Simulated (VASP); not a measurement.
An input for the unnamed code (written as the equivalent of a VASP run, and not itself run):

Unnamed-code input:
```yaml
crystal:
  lattice:
    - [3.0613900, 0.0000000, 0.0000000]
    - [0.0000000, 3.0613900, 0.0000000]
    - [0.0000000, 0.0000000, 3.7747700]
  atoms:
    - { symbol: Hg, position: [0.0000000, 0.0000000, 0.0000000] }
    - { symbol: Pd, position: [0.5000000, 0.5000000, 0.5000000] }
kpoints:
  mp_grid: { grid: [14, 14, 11] }
hamiltonian:
  xc: pbe
  pseudopotentials: { kind: paw }
scf:
  occupations: { method: methfessel_paxton, width: 0.1 }
  max_iter: 100
output: { forces: true, stress: true, eigenvalues: true }
```

Question: Write the VASP files for the same calculation (PBE).

Answer: This is not unique; one that fits is 
INCAR:
```
# general
SYSTEM =HgPd
PREC   =Accurate
ENCUT  =400   # plane-wave cut-off (eV)
LREAL  =.False.   # projection in real space or not
LASPH  =.True.

# electronic loop
EDIFF  =1E-6
NELM   =100   # most electronic steps
ALGO   =Normal   # blocked Davidson
LMAXMIX=6   # l cut-off of mixed one-centre charges

# smearing
ISMEAR =1   # Methfessel-Paxton
SIGMA  =0.1   # width (eV)

# functional
GGA    =PE

# ions
ISIF   =2

# output
LWAVE  =.False.
LCHARG =.False.
```

File KPOINTS:
```
Automatic mesh
0
Gamma
14 14 11
0 0 0
```

File POSCAR:
```
HgPd
3.774770
  0.8110136512   0.0000000000   0.0000000000
  0.0000000000   0.8110136512   0.0000000000
  0.0000000000   0.0000000000   1.0000000000
Hg Pd
1 1
direct
  0.0000000000   0.0000000000   0.0000000000
  0.5000000000   0.5000000000   0.5000000000
```

POTCAR, in this order: Hg Pd (PBE.64 set). Program: vasp_std.

Limits of the translation: each code has its own PAW files, so the cut-off isn't converted (ENCUT is set for VASP's; basis.ecutwfc is left out, and the unnamed code then takes the one that its files recommend); the unnamed code stops its SCF on the density residual and VASP on the energy change (EDIFF).

The structure comes from a computed database's HgPd entry (P4/mmm); how it stands against other phases isn't given here. The cell was not relaxed at this level. The run is one of a series of settings (KPOINTS 14×14×11 Γ-centred mesh against the base run), some of them coarse on purpose.
